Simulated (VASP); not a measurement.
Computed with PBE GGA, VASP's PBE PAW potentials (set 64) (plane waves; VASP 6.6.1).

VASP ran on this input.

### POSCAR
```
ZrSe2
13.0894730
  0.1431350991  -0.2479172816   0.0000000000
  0.1431350991   0.2479172816   0.0000000000
  0.0000000000   0.0000000000   0.4999999896
Zr Se
1 2
direct
  0.0000000000   0.0000000000   0.0000000000
  0.3333330000   0.6666670000   0.2378290880
  0.6666670000   0.3333330000   0.7621709120
```

KPOINTS:
```
Regular mesh
0
Gamma
 6 6 4
```

INCAR:
```
SYSTEM = ZrSe2
PREC = Accurate
ENCUT = 480
EDIFF = 1E-7
NELM = 100
ALGO = Normal
LREAL = .FALSE.
LASPH = .TRUE.
ISMEAR = 0
SIGMA = 0.05
GGA = PE
LMAXMIX = 4
LWAVE = .FALSE.
LCHARG = .FALSE.
ISIF = 2
```

POTCAR, in this order: Zr_sv Se (PBE.64 set). Program: vasp_std.

Q: What will the output report for the number of irreducible k-points (NKPTS), number of bands (NBANDS), largest plane-wave count, number of space-group operations, FFT grid (NGX, NGY, NGZ)?

A: 
```json
{
 "number of irreducible k-points (NKPTS)": "24",
 "number of bands (NBANDS)": "16",
 "largest_plane_wave_count": "1931",
 "number_of_space_group_operations": "12",
 "FFT grid (NGX, NGY, NGZ)": "28 × 28 × 48"
}
```

The compound is ZrSe2 in the 1T layered structure. This cell was strained or had an atom moved on purpose.
